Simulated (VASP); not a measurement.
# Si4I in VASP: notebook, part 2 of 2

VASP 6.6.1. Earlier steps stand in the parts before.

### Step 3. Work function, PBE

INCAR reads:

```
ALGO = Fast
DIPOL = 0.5 0.5 0.500
EDIFF = 1E-6
ENCUT = 700
GGA = PE
IDIPOL = 3
ISIF = 2
ISMEAR = 0
KPAR = 4
LASPH = True
LCHARG = True
LDIPOL = True
LREAL = False
LVACPOTAV = True
LVHAR = True
LWAVE = False
NELM = 60
PREC = Accurate
SIGMA = 0.03
```

KPOINTS reads:

```
k-points
0
Gamma
  8 8 1
```

POSCAR reads:

```
Si4I                                    
1.0
    3.8669407200      0.0000000000      0.0000000000
   -1.9334703100      3.3488689400      0.0000000000
    0.0000000000      0.0000000000     29.1813145400
  Si              I             
     8     2
Direct
     0.0000000000000000    0.0000000000000000    0.3247993946834020
     0.6666669999999968    0.3333330000000032    0.3511587246433300
     0.6666669999999968    0.3333330000000032    0.4323830971808439
     0.3333330000000032    0.6666669999999968    0.4594394361854627
     0.3333330000000032    0.6666669999999968    0.5405640038145375
     0.0000000000000000    0.0000000000000000    0.5676203428191565
     0.0000000000000000    0.0000000000000000    0.6488412753566699
     0.6666669999999968    0.3333330000000032    0.6752006053165981
     0.6666669999999968    0.3333330000000032    0.7596316691271887
     0.0000000000000000    1.0000000000000000    0.2403683308728113
```

Potentials or basis: VASP PAW PBE potentials, release 64 (Si, I).

Command:

```bash
> cat potpaw_PBE.64/Si/POTCAR potpaw_PBE.64/I/POTCAR > POTCAR
> mpirun -np 4 vasp_std > vasp.out
```

OUTCAR:

```text
EDIFF = 1E-6
   ENCUT = 700
   GGA = PE
   ISIF = 2
   ISMEAR = 0
   LASPH = True
   LREAL = False
   NELM = 60
   PREC = Accurate

 ion  position               nearest neighbor table
   1  0.000  0.000  0.325-   2 2.36   2 2.36   2 2.36  10 2.46
   2  0.667  0.333  0.351-   1 2.36   1 2.36   1 2.36   3 2.37
   3  0.667  0.333  0.432-   4 2.37   4 2.37   4 2.37   2 2.37
   4  0.333  0.667  0.459-   5 2.37   3 2.37   3 2.37   3 2.37
   5  0.333  0.667  0.541-   4 2.37   6 2.37   6 2.37   6 2.37
   6  0.000  0.000  0.568-   5 2.37   5 2.37   5 2.37   7 2.37
   7  0.000  0.000  0.649-   8 2.36   8 2.36   8 2.36   6 2.37
   8  0.667  0.333  0.675-   7 2.36   7 2.36   7 2.36   9 2.46
   9  0.667  0.333  0.760-   8 2.46
  10  0.000  0.000  0.240-   1 2.46

  LATTYP: Found a hexagonal cell.
 ALAT       =     3.8669407200
 C/A-ratio  =     7.5463568368

  Lattice vectors:

 A1 = (   3.8669407200,   0.0000000000,   0.0000000000)
 A2 = (  -1.9334703100,   3.3488689400,   0.0000000000)
 A3 = (   0.0000000000,   0.0000000000,  29.1813145400)

Analysis of symmetry for initial positions (statically):
=====================================================================
 Subroutine PRICEL returns:
 Original cell was already a primitive cell.

 Routine SETGRP: Setting up the symmetry group for a
 hexagonal supercell.

 Subroutine GETGRP returns: Found 12 space group operations
 (whereof  6 operations were pure point group operations)
 out of a pool of 24 trial point group operations.

The static configuration has the point symmetry C_3v.
 The point group associated with its full space group is D_3d.

Analysis of symmetry for dynamics (positions and initial velocities):
=====================================================================
 Subroutine PRICEL returns:
 Original cell was already a primitive cell.

 Routine SETGRP: Setting up the symmetry group for a
 hexagonal supercell.

 Subroutine GETGRP returns: Found 12 space group operations
 (whereof  6 operations were pure point group operations)
 out of a pool of 24 trial point group operations.

The dynamic configuration has the point symmetry C_3v.
 The point group associated with its full space group is D_3d.

 Subroutine INISYM returns: Found 12 space group operations
 (whereof  6 operations are pure point group operations),
 and found     1 'primitive' translations

----------------------------------------------------------------------------------------

                                     Primitive cell

  volume of cell :     377.8945

  direct lattice vectors                    reciprocal lattice vectors
     3.866940720  0.000000000  0.000000000     0.258602361  0.149304137  0.000000000
    -1.933470310  3.348868940  0.000000000     0.000000000  0.298608282  0.000000000
     0.000000000  0.000000000 29.181314540     0.000000000  0.000000000  0.034268504

  length of vectors
     3.866940720  3.866940731 29.181314540     0.298608283  0.298608282  0.034268504

  position of ions in fractional coordinates (direct lattice)
     0.000000000  0.000000000  0.324799395
     0.666667000  0.333333000  0.351158725
     0.666667000  0.333333000  0.432383097
     0.333333000  0.666667000  0.459439436
     0.333333000  0.666667000  0.540564004
     0.000000000  0.000000000  0.567620343
     0.000000000  0.000000000  0.648841275
     0.666667000  0.333333000  0.675200605
[... 59 lines left out ...]
   ions per type =               8   2
   NGX,Y,Z   is equivalent  to a cutoff of  15.48, 15.48, 14.36 a.u.
   NGXF,Y,Z  is equivalent  to a cutoff of  30.95, 30.95, 28.71 a.u.
 SYSTEM =  unknown system
   PREC   = accura    normal or accurate (medium, high low for compatibility)
   ISTART =      0    job   : 0-new  1-cont  2-samecut
   ICHARG =      2    charge: 1-file 2-atom 10-const
   ISPIN  =      1    spin polarized calculation?
   LNONCOLLINEAR =      F non collinear calculations
   LSORBIT =      F    spin-orbit coupling
   LASPH  =      T    aspherical Exc in radial PAW
   ENCUT  =  700.0 eV  51.45 Ry    7.17 a.u.   8.34  8.34 62.95*2*pi/ulx,y,z
   NELM   =     60;   NELMIN=  2; NELMDL= -5     # of ELM steps
   EDIFF  = 0.1E-05   stopping-criterion for ELM
   LREAL  =      F    real-space projection
   EDIFFG = 0.1E-04   stopping-criterion for IOM
   NSW    =      0    number of steps for IOM
   IBRION =     -1    ionic relax: 0-MD 1-quasi-New 2-CG
   NFREE  =      0    steps in history (QN), initial steepest desc. (CG)
   ISIF   =      2    stress and relaxation
   ISYM   =      2    0-nonsym 1-usesym 2-fastsym
   POTIM  = 0.5000    time-step for ionic-motion
   TEBEG  =    0.0;   TEEND  =   0.0 temperature during run
   PSTRESS=    0.0 pullay stress
   NELECT =      46.0000    total number of electrons
   NUPDOWN=      -1.0000    fix difference up-down
   EMIN   =  10.00;   EMAX   =-10.00  energy-range for DOS
   EFERMI =   0.00;   METHOD = LEGACY
   ISMEAR =     0;   SIGMA  =   0.03  broadening in eV -4-tet -1-fermi 0-gaus
   EFERMI_NEDOS =   21; number of points for ismear=-14 and -15
   IALGO  =     68    algorithm
   IMIX   =      4    mixing-type and parameters
     AMIX     =   0.40;   BMIX     =  1.00
     AMIX_MAG =   1.60;   BMIX_MAG =  1.00
  volume/ion in A,a.u.               =      37.79       255.02
  Fermi-wavevector in a.u.,A,eV,Ry     =   0.811342  1.533214  8.956386  0.658276
  Thomas-Fermi vector in A             =   1.920684
   LORBIT       =      0    0 simple, 1 ext, 2 COOP (PROOUT), +10 PAW based schemes
   GGA     = PE    functional components
   LHFCALC =     F    Hartree Fock is set to
   AEXX    =    0.0000 exact exchange contribution
   IVDW    =     0    specifies the selected vdW correction
   LEPSILON=     F    determine dielectric tensor
   LRPA    =     F    only Hartree local field effects (RPA)
 non-spin polarized calculation
 RMM-DIIS sequential band-by-band and
 Gauss-broadening in eV      SIGMA  =   0.03
  energy-cutoff  :      700.00
  volume of cell :      377.89
 maximum number of plane-waves:     15951
 NGX is ok and might be reduce to    36
   NGX = 17   NGY = 17   NGZ =125

 number of electron      45.9999999 magnetization

 dipolmoment           0.000000      0.000000     -0.000849 electrons x Angstroem

 Free energy of the ion-electron system (eV)
  ---------------------------------------------------
  ext. energy  EPLUGINS =         0.00000000
  ---------------------------------------------------
  free energy    TOTEN  =       -46.76862890 eV

  energy without entropy =      -46.76862890  energy(sigma->0) =      -46.76862890

 E-fermi :   1.9631     XC(G=0):  -6.0612

 val. band max:        1.7960947681   @ k =   0.0000   0.0000   0.0000
 cond. band min:       2.2086112654   @ k =   0.5000  -0.0000   0.0000
 fundamental gap:      0.4125164973
 Fermi energy:         1.9630921583

 k-point     1 :       0.0000    0.0000    0.0000
  band No.  band energies     occupation
      1     -11.5967      2.00000
      2     -11.5848      2.00000
      3     -10.2687      2.00000
      4      -9.7243      2.00000
      5      -9.0056      2.00000
      6      -8.3980      2.00000
[... 309 lines left out ...]
     28       4.5332      0.00000
     29       5.5699      0.00000

------------------------ aborting loop because EDIFF is reached ----------------------------------------

  FORCE on cell =-STRESS in cart. coord.  units (eV):
  Direction    XX          YY          ZZ          XY          YZ          ZX
  --------------------------------------------------------------------------------------
  -------------------------------------------------------------------------------------
  Total        3.7163154      3.7163155     -0.0379024      0.0000001      0.0000000      0.0000000
  in kB       15.7562417     15.7562421     -0.1606967      0.0000002      0.0000000      0.0000000
  external PRESSURE =      10.4505957 kB  Pullay stress =       0.0000000 kB

 VOLUME and BASIS-vectors are now :
 -----------------------------------------------------------------------------
  energy-cutoff  :      700.00
  volume of cell :      377.89
      direct lattice vectors                 reciprocal lattice vectors
     3.866940720  0.000000000  0.000000000     0.258602361  0.149304137  0.000000000
    -1.933470310  3.348868940  0.000000000     0.000000000  0.298608282  0.000000000
     0.000000000  0.000000000 29.181314540     0.000000000  0.000000000  0.034268504

 POSITION                                       TOTAL-FORCE (eV/Angst)
 -----------------------------------------------------------------------------------
      0.00000      0.00000      9.47807        -0.000000      0.000000      0.005967
      1.93347      1.11629     10.24727         0.000000     -0.000000      0.002822
      1.93347      1.11629     12.61751         0.000000     -0.000000     -0.005171
     -0.00000      2.23258     13.40705        -0.000000      0.000000     -0.000282
     -0.00000      2.23258     15.77437        -0.000000     -0.000000      0.000282
      0.00000      0.00000     16.56391        -0.000000      0.000000      0.005171
      0.00000      0.00000     18.93404        -0.000000      0.000000     -0.002822
      1.93347      1.11629     19.70324         0.000000     -0.000000     -0.005967
      1.93347      1.11629     22.16705        -0.000000      0.000000      0.002118
      0.00000      0.00000      7.01426         0.000000     -0.000000     -0.002118
 -----------------------------------------------------------------------------------
    total drift:                               -0.001157      0.000668     -0.039874

  FREE ENERGIE OF THE ION-ELECTRON SYSTEM (eV)
  ---------------------------------------------------
  free  energy   TOTEN  =       -46.7686288980 eV

  energy  without entropy=      -46.7686288980  energy(sigma->0) =      -46.76862890

 vacuum level on the upper side and lower side of the slab         6.278         6.290
```

It took 83 s on 4 MPI ranks of AMD EPYC 9R45 (Zen 5), shared host; peak memory 0.72 GiB.

What came out:

```
Free energy                            : -46.7686 eV
Largest force                          : 0.006 eV/Å
Band gap on the k mesh                 : 0.41 eV, indirect (least direct gap 1.08 eV)
Ionisation potential of the upper face : 4.48 eV
```

Forces on the atoms (eV/Å):
```
Si   0.000  0.000  0.006
Si   0.000  0.000  0.003
Si   0.000  0.000 -0.005
Si   0.000  0.000  0.000
Si   0.000  0.000  0.000
Si   0.000  0.000  0.005
Si   0.000  0.000 -0.003
Si   0.000  0.000 -0.006
I    0.000  0.000  0.002
I    0.000  0.000 -0.002
```

Levels at points of the mesh, in eV from the valence-band top:
| k point | band 20 | band 21 | band 22 | band 23 | band 24 | band 25 | band 26 | band 27 |
| --- | --- | --- | --- | --- | --- | --- | --- | --- |
| (0.00, 0.00, 0.00) | -0.07 | -0.07 | 0.00 | 0.00 | 1.08 | 1.25 | 1.62 | 1.73 |
| (0.50, 0.00, 0.00) | -2.10 | -1.99 | -0.90 | -0.86 | 0.41 | 0.72 | 0.85 | 1.32 |

Caveat: spin-orbit coupling is left out, which moves the levels of the heavy elements. Expect the measured gap to be larger: semilocal functionals such as PBE lack the derivative discontinuity.
